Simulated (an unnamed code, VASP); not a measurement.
# ZnO in two plane-wave programs, part 2 of 2

One calculation is typed for both programs; each brings its own data sets. How far apart do they land? The cell is taken from a series of runs on this material, whose earlier steps may have relaxed, scaled, displaced or heated it; both programs get it as it stands.

VASP 6.6.1 and the unnamed code.

So far: The structure; the unnamed code: relaxation of cell and atoms, LDA.

### 3. VASP: relaxation of cell and atoms, LDA

Level of this step: LDA; plane waves and PAW (O, Zn) (VASP).

The same cell, functional (in two slightly different forms) and mesh now go to VASP, with its own data sets.

Lines of VASP's logs that name or quote its potential files are left out.

Contents of INCAR:

```
SYSTEM = ZnO
PREC = Accurate
ENCUT = 600
EDIFF = 1E-07
NELM = 120
ISMEAR = 0
SIGMA = 0.01
LREAL = .FALSE.
ALGO = Normal
GGA = PW92
NBANDS = 44
LORBIT = 11
LWAVE = .FALSE.
LCHARG = .FALSE.
ISIF = 3
IBRION = 2
NSW = 80
EDIFFG = -0.005
LASPH = .TRUE.
GGA_COMPAT = .FALSE.
NELMIN = 4
EFERMI = MIDGAP
KPAR = 2
```

Contents of POSCAR:

```
ZnO
1.0
    3.1873830000      0.0000000000      0.0000000000
    0.0000000000      5.5204620000      0.0000000000
    0.0000000000      0.0000000000      5.1528400000
O Zn
4 4
Direct
    0.0000222024      0.3333259064      0.3782148291
    0.5000222024      0.8333259064      0.3782148291
    0.5000222024      0.1666740936      0.8782148291
    0.0000222024      0.6666740936      0.8782148291
    0.0000222024      0.3333335145      0.9997851670
    0.5000222024      0.8333335145      0.9997851670
    0.5000222024      0.1666664855      0.4997851670
    0.0000222024      0.6666664855      0.4997851670
```

Contents of KPOINTS:

```
Automatic mesh
0
Gamma
8 5 5
0 0 0
```

PAW data sets: O and Zn (LDA family, release 64).

The run is started by

```
> mpirun -np 2 vasp_std
```

Numbers of over 12 decimals in the logs are rounded to 6 here.

Log:

```text
[banner, memory and clock lines left out]
running    2 mpi-ranks, on    1 nodes
 distrk:  each k-point on    1 cores,    2 groups
 distr:  one band on    1 cores,    1 groups

 POSCAR found type information on POSCAR O Zn
 POSCAR found :  2 types and       8 ions
|                                                                             |
|               ----> ADVICE to this user running VASP <----                  |
|                                                                             |
|     You enforced a specific xc type in the INCAR file but a different       |
|     [... a line on the potential file left out ...]
|     I HOPE YOU KNOW WHAT YOU ARE DOING!                                     |
|                                                                             |

 LDA part: xc-table for (Slater(with rela. corr.)+PW92), standard interpolation
 POSCAR, INCAR and KPOINTS ok, starting setup
 FFT: planning ... GRIDC
 FFT: planning ... GRID_SOFT
 FFT: planning ... GRID
 WAVECAR not read
 entering main loop
       N       E                     dE             d eps       ncg     rms          rms(c)
DAV:   1     0.803947771463E+03    0.80395E+03   -0.38394E+04  3968   0.267E+03
DAV:   2     0.795631707943E+02   -0.72438E+03   -0.69367E+03  4024   0.594E+02
DAV:   3    -0.417532320293E+02   -0.12132E+03   -0.11898E+03  4168   0.220E+02
DAV:   4    -0.484685758370E+02   -0.67153E+01   -0.66666E+01  4704   0.532E+01
DAV:   5    -0.485412819822E+02   -0.72706E-01   -0.72619E-01  4396   0.586E+00    0.221E+01
DAV:   6    -0.421421800772E+02    0.63991E+01   -0.20609E+01  6360   0.716E+01    0.141E+01
DAV:   7    -0.424791164939E+02   -0.33694E+00   -0.56159E+00  4124   0.194E+01    0.826E+00
DAV:   8    -0.424914072181E+02   -0.12291E-01   -0.18585E+00  5320   0.962E+00    0.275E+00
DAV:   9    -0.423419414961E+02    0.14947E+00   -0.42627E-01  6232   0.913E+00    0.568E-01
DAV:  10    -0.423499634524E+02   -0.80220E-02   -0.13765E-01  4128   0.208E+00    0.172E-01
DAV:  11    -0.423497056755E+02    0.25778E-03   -0.41672E-03  4460   0.437E-01    0.839E-02
DAV:  12    -0.423496423703E+02    0.63305E-04   -0.30459E-04  4524   0.307E-01    0.341E-02
DAV:  13    -0.423496327821E+02    0.95883E-05   -0.18131E-04  5844   0.126E-01    0.217E-02
DAV:  14    -0.423496269713E+02    0.58108E-05   -0.23018E-05  4720   0.381E-02    0.872E-03
DAV:  15    -0.423496265802E+02    0.39112E-06   -0.25342E-06  4360   0.101E-02    0.458E-03
DAV:  16    -0.423496264848E+02    0.95344E-07   -0.61389E-08  2516   0.616E-03
   1 F= -.42349626E+02 E0= -.42349626E+02  d E =-.423496E+02
 curvature:   0.00 expect dE= 0.000E+00 dE for cont linesearch  0.000E+00
 trial: gam= 0.00000 g(F)=  0.845E-06 g(S)=  0.419E-02 ort = 0.000E+00 (trialstep = 0.100E+01)
 search vector abs. value=  0.419E-02
 bond charge predicted
       N       E                     dE             d eps       ncg     rms          rms(c)
DAV:   1    -0.424112838449E+02   -0.61657E-01   -0.88143E-01  4836   0.137E+01    0.178E+00
DAV:   2    -0.423574252357E+02    0.53859E-01   -0.20311E-01  4888   0.715E+00    0.665E-01
DAV:   3    -0.423525227081E+02    0.49025E-02   -0.30857E-03  5080   0.122E+00    0.374E-01
DAV:   4    -0.423505497172E+02    0.19730E-02   -0.19539E-03  6060   0.586E-01    0.341E-02
DAV:   5    -0.423505818588E+02   -0.32142E-04   -0.61352E-04  4300   0.206E-01    0.160E-02
DAV:   6    -0.423505825719E+02   -0.71317E-06   -0.29614E-05  4628   0.909E-02    0.571E-03
DAV:   7    -0.423505834688E+02   -0.89692E-06   -0.62743E-06  4976   0.255E-02    0.373E-03
DAV:   8    -0.423505832459E+02    0.22292E-06   -0.12053E-06  4500   0.119E-02    0.152E-03
DAV:   9    -0.423505832256E+02    0.20351E-07   -0.14706E-07  2092   0.626E-03
   2 F= -.42350583E+02 E0= -.42350583E+02  d E =-.956741E-03
 trial-energy change:   -0.000957  1 .order   -0.000798   -0.004191    0.002595
 step:   0.6496(harm=  0.6176)  dis= 0.00005  next Energy=   -42.351031 (dE=-0.140E-02)
 bond charge predicted
       N       E                     dE             d eps       ncg     rms          rms(c)
DAV:   1    -0.423585475058E+02   -0.79643E-02   -0.10780E-01  4872   0.478E+00    0.627E-01
DAV:   2    -0.423518682146E+02    0.66793E-02   -0.25724E-02  4876   0.255E+00    0.231E-01
DAV:   3    -0.423512761594E+02    0.59206E-03   -0.36460E-04  5156   0.392E-01    0.129E-01
DAV:   4    -0.423510351333E+02    0.24103E-03   -0.24943E-04  6144   0.205E-01    0.128E-02
DAV:   5    -0.423510383830E+02   -0.32497E-05   -0.73511E-05  4192   0.698E-02    0.608E-03
DAV:   6    -0.423510384301E+02   -0.47145E-07   -0.46081E-06  4860   0.314E-02    0.193E-03
DAV:   7    -0.423510385215E+02   -0.91393E-07   -0.56008E-07  3916   0.922E-03
   3 F= -.42351039E+02 E0= -.42351039E+02  d E =-.141204E-02
 curvature:  -0.31 expect dE=-0.471E-05 dE for cont linesearch -0.468E-05
 trial: gam= 0.00000 g(F)=  0.525E-08 g(S)=  0.153E-04 ort =-0.253E-03 (trialstep = 0.930E+00)
 search vector abs. value=  0.154E-04
 reached required accuracy - stopping structural energy minimisation
```

Hardware: 2 MPI ranks of Intel Xeon Platinum 8488C (Sapphire Rapids), shared host.

Parts of OUTCAR (step 3):

```text
ion  position               nearest neighbor table
   1  0.000  0.333  0.378-   8 1.94   7 1.94   7 1.94   5 1.95
   2  0.500  0.833  0.378-   7 1.94   8 1.94   8 1.94   6 1.95
   3  0.500  0.167  0.878-   6 1.94   5 1.94   5 1.94   7 1.95
   4  0.000  0.667  0.878-   5 1.94   6 1.94   6 1.94   8 1.95
   5  0.000  0.333  1.000-   4 1.94   3 1.94   3 1.94   1 1.95
   6  0.500  0.833  1.000-   3 1.94   4 1.94   4 1.94   2 1.95
   7  0.500  0.167  0.500-   2 1.94   1 1.94   1 1.94   3 1.95
   8  0.000  0.667  0.500-   1 1.94   2 1.94   2 1.94   4 1.95

  LATTYP: Found a simple orthorhombic cell.
 ALAT       =     3.1873830000
 B/A-ratio  =     1.6166365950
 C/A-ratio  =     1.7319732207

 Subroutine GETGRP returns: Found  4 space group operations
 (whereof  1 operations were pure point group operations)

The static configuration has the point symmetry C_1 .
 The point group associated with its full space group is C_2v.

 Found     45 irreducible k-points:

   k-points           NKPTS =     45   k-points in BZ     NKDIM =     45   number of bands    NBANDS=     44

   dimension x,y,z NGX =    28 NGY =   48 NGZ =   42
   dimension x,y,z NGXF=    56 NGYF=   96 NGZF=   84

   ENCUT  =  600.0 eV  44.10 Ry    6.64 a.u.   6.37 11.03 10.29*2*pi/ulx,y,z

   NELECT =      72.0000    total number of electrons

 k-points in reciprocal lattice and weights: Automatic mesh
   0.00000000  0.00000000  0.00000000       0.005
   0.12500000  0.00000000  0.00000000       0.010
   0.25000000  0.00000000  0.00000000       0.010
   0.37500000  0.00000000  0.00000000       0.010
   0.50000000  0.00000000  0.00000000       0.005
   0.00000000  0.20000000  0.00000000       0.010
   0.12500000  0.20000000  0.00000000       0.020
   0.25000000  0.20000000  0.00000000       0.020
   0.37500000  0.20000000  0.00000000       0.020
[...]
0.37500000  0.40000000  0.40000000       0.040
   0.50000000  0.40000000  0.40000000       0.020

 average (electrostatic) potential at core
       1 -74.0751       2 -74.0751       3 -74.0751       4 -74.0751       5 -36.7391
       6 -36.7391       7 -36.7391       8 -36.7391

 E-fermi :   1.6937

 k-point     1 :       0.0000    0.0000    0.0000
  band No.  band energies     occupation
    ...
     32       0.4363      2.00000
     33       0.4365      2.00000
     34       1.1877      2.00000
     35       1.2906      2.00000
     36       1.2906      2.00000
     37       2.0968      0.00000
     38       6.5698      0.00000
     39       7.1627      0.00000
     40       8.0631      0.00000
     41       8.7405      0.00000
    ...

 k-point     2 :       0.1250    0.0000    0.0000
  band No.  band energies     occupation
    ...
     32       0.1497      2.00000
     33       0.2267      2.00000
     34       0.6328      2.00000
     35       1.1055      2.00000
     36       1.1941      2.00000
     37       2.9291      0.00000
     38       7.0699      0.00000
     39       7.5908      0.00000
     40       8.4709      0.00000
     41       8.7516      0.00000
    ...

 k-point     3 :       0.2500    0.0000    0.0000
  band No.  band energies     occupation
    ...
     32      -0.5291      2.00000
     33      -0.3179      2.00000
     34      -0.0040      2.00000
     35       0.8588      2.00000
     36       0.8912      2.00000
     37       4.2085      0.00000
     38       8.1707      0.00000
     39       8.5187      0.00000
     40       8.7574      0.00000
     41       9.0843      0.00000
    ...

  Total       -0.0312190     -0.0298803     -0.0260252      0.0000000      0.0000000      0.0000000
  in kB       -0.5485539     -0.5250314     -0.4572935      0.0000000      0.0000000      0.0000000
  external PRESSURE =      -0.5102929 kB  Pullay stress =       0.0000000 kB

  energy-cutoff  :      600.00
  volume of cell :       91.18
      direct lattice vectors                 reciprocal lattice vectors
     3.193388132  0.000000000  0.000000000     0.313147027  0.000000000  0.000000000
     0.000000000  5.530937115  0.000000000     0.000000000  0.180801188  0.000000000
     0.000000000  0.000000000  5.162494276     0.000000000  0.000000000  0.193704815

 POSITION                                       TOTAL-FORCE (eV/Angst)
 -----------------------------------------------------------------------------------
      0.00007      1.84360      1.95249         0.000000      0.000131     -0.000014
      1.59676      4.60907      1.95249         0.000000      0.000131     -0.000014
      1.59676      0.92186      4.53373        -0.000000     -0.000131     -0.000014
      0.00007      3.68733      4.53373        -0.000000     -0.000131     -0.000014
      0.00007      1.84365      5.16143         0.000000      0.000099      0.000014
      1.59676      4.60912      5.16143        -0.000000      0.000099      0.000014
      1.59676      0.92182      2.58018        -0.000000     -0.000099      0.000014
      0.00007      3.68729      2.58018        -0.000000     -0.000099      0.000014
 -----------------------------------------------------------------------------------
    total drift:                               -0.000002     -0.000000     -0.001051

  FREE ENERGIE OF THE ION-ELECTRON SYSTEM (eV)
  ---------------------------------------------------
  free  energy   TOTEN  =       -42.3510385215 eV

  energy  without entropy=      -42.3510385215  energy(sigma->0) =      -42.35103852

 reached required accuracy - stopping structural energy minimisation

 total charge
# of ion       s       p       d       tot
------------------------------------------
    1        1.533   3.462   0.000   4.995
    2        1.533   3.462   0.000   4.995
    3        1.533   3.462   0.000   4.995
    4        1.533   3.462   0.000   4.995
    5        0.480   0.540   9.918  10.938
    6        0.480   0.540   9.918  10.938
    7        0.480   0.540   9.918  10.938
    8        0.480   0.540   9.918  10.938
--------------------------------------------------
tot          8.050  16.009  39.672  63.732

[... 3 further parts left out ...]
```

CONTCAR:

```
ZnO
   1.00000000000000
     3.1933881320029207    0.0000000000000000    0.0000000000000000
     0.0000000000000000    5.5309371150314801    0.0000000000000000
     0.0000000000000000    0.0000000000000000    5.1624942758363312
  O               Zn
     4     4
Direct
     0.0000222023999967    0.3333258816626167    0.3782058166218965
     0.5000222023999967    0.8333258816626167    0.3782058166218965
     0.5000222023999967    0.1666741183373833    0.8782058166218965
     0.0000222023999967    0.6666741183373833    0.8782058166218965
     0.0000222023999967    0.3333335043252836    0.9997941794781051
     0.5000222023999967    0.8333335043252837    0.9997941794781051
     0.5000222023999967    0.1666664956747163    0.4997941794781051
     0.0000222023999967    0.6666664956747163    0.4997941794781051
```

### 4. Comparison

Known differences besides the potentials themselves: fixed occupations in the unnamed code, narrow Gaussian smearing in VASP; the cutoff is 420 eV in the unnamed code and 600 eV in VASP; VASP's log shows a relativistic correction to its local exchange, the unnamed code's none; the unnamed code adds a Pulay correction to the stress that steers its cell, VASP none. Total energies have different zeros and are not compared.

Both answers:

```csv
quantity,unnamed code,VASP,difference
volume (Å³),90.67,91.18,-0.56 %
"edge a after relaxation, in the typed setting (Å)",3.187,3.193,-0.19 %
"edge b after relaxation, in the typed setting (Å)",5.521,5.531,-0.19 %
"edge c after relaxation, in the typed setting (Å)",5.153,5.162,-0.19 %
```

### 5. What came out

| Item | Value |
| --- | --- |
| difference in volume (relaxation of cell and atoms, LDA) | -0.56 % |

In words: The difference in volume is -0.56 % (relaxation of cell and atoms, LDA), within the 1.2 % picked in this series as the mark of a large difference, as far as the stopping tolerances let one tell. How closely two codes agree says nothing of how well the functional describes the real material.

[Lines on the potential files, build, host, timing and source positions are cut from VASP's logs without a mark.]

[Logs are printed without paths, hosts, clocks, repeated set-up lines and the standing remarks that a program may print on its own settings, such as how far it seeks lower states.]

[Hosts, paths, dates, database ids (printed as entryN), source tags and the programs' standing remarks are cut or masked in the printed files.]

[VASP runs that did not converge can be left out without a line of their own.]
